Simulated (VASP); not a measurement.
These are PBEsol GGA, VASP's PBE PAW potentials (set 64) (plane waves; VASP 6.6.1) values and carry that method's errors. Each cell was relaxed at this level.

Problem. Which of these has an unstable (imaginary) mode at Γ?
A) Sn3Sb, Pm-3m (221)
B) Ga3Ge, Pm-3m (221)
C) Mg3Cd, Pmm2 (25)
D) Cd2SeS, P3m1 (156)

Solution. A, Sn3Sb, Pm-3m (221). Its optical Γ-point modes are 71i (×3), 31i (×3), 61 (×3) cm⁻¹.
